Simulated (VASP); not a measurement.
A convergence study with VASP on BP (zinc blende): a few settings are varied, all else stays as given below, so the limit is that of these other settings. The cell's lengths are 1 % over those of the tabulated start and one atom is moved, so it is off equilibrium.

```xyz
2
Lattice="0.0000 2.2927 2.2927 2.2927 0.0000 2.2927 2.2927 2.2927 0.0000" Properties=species:S:1:pos:R:3 pbc="T T T"
B      0.0000     0.0000     0.0000
P      1.2070     1.1463     1.1463
```

These are PBE GGA, VASP's PBE PAW potentials (set 64) (plane waves; VASP) values and carry that method's errors. The last row used: ADDGRID = .TRUE., 600 eV cut-off, 11×11×11 Γ-centred mesh, Gaussian smearing of 0.050 eV, potentials B P.

Gaps are read on the run's mesh, which can miss a band edge.

```csv
setting,E (eV/atom),pressure (GPa),gap on the mesh (eV),plane waves
"ADDGRID = unset, ENCUT = 300, PREC = Low",-6.4372,-4.68,0.798,295
"ADDGRID = unset, ENCUT = 300, PREC = Normal",-6.4373,-4.68,0.798,295
"ADDGRID = .TRUE., ENCUT = 300, PREC = Normal",-6.4373,-4.68,0.798,295
"ADDGRID = unset, ENCUT = 300, PREC = Accurate",-6.4370,-4.69,0.798,295
"ADDGRID = .TRUE., ENCUT = 300, PREC = Accurate",-6.4370,-4.69,0.798,295
"ADDGRID = unset, ENCUT = 400, PREC = Low",-6.4452,-3.64,0.806,448
"ADDGRID = unset, ENCUT = 400, PREC = Normal",-6.4452,-3.64,0.806,448
"ADDGRID = .TRUE., ENCUT = 400, PREC = Normal",-6.4452,-3.64,0.806,448
"ADDGRID = unset, ENCUT = 400, PREC = Accurate",-6.4452,-3.64,0.806,448
"ADDGRID = .TRUE., ENCUT = 400, PREC = Accurate",-6.4452,-3.64,0.806,448
"ADDGRID = unset, ENCUT = 500, PREC = Low",-6.4452,-3.66,0.806,624
"ADDGRID = unset, ENCUT = 500, PREC = Normal",-6.4453,-3.66,0.806,624
"ADDGRID = .TRUE., ENCUT = 500, PREC = Normal",-6.4453,-3.66,0.806,624
"ADDGRID = unset, ENCUT = 500, PREC = Accurate",-6.4453,-3.66,0.806,624
"ADDGRID = .TRUE., ENCUT = 500, PREC = Accurate",-6.4453,-3.66,0.806,624
"ADDGRID = unset, ENCUT = 600, PREC = Low",-6.4462,-3.67,0.807,822
"ADDGRID = unset, ENCUT = 600, PREC = Normal",-6.4462,-3.67,0.807,822
"ADDGRID = .TRUE., ENCUT = 600, PREC = Normal",-6.4462,-3.67,0.807,822
"ADDGRID = unset, ENCUT = 600, PREC = Accurate",-6.4462,-3.67,0.807,822
"ADDGRID = .TRUE., ENCUT = 600, PREC = Accurate",-6.4462,-3.67,0.807,822
```

Left out are rungs that failed or repeat a setting and relaxations that didn't move; long series are thinned to 24 rows.

The compound is BP in the zinc blende structure. The cell was not relaxed at this level, it is distorted from the ideal structure.
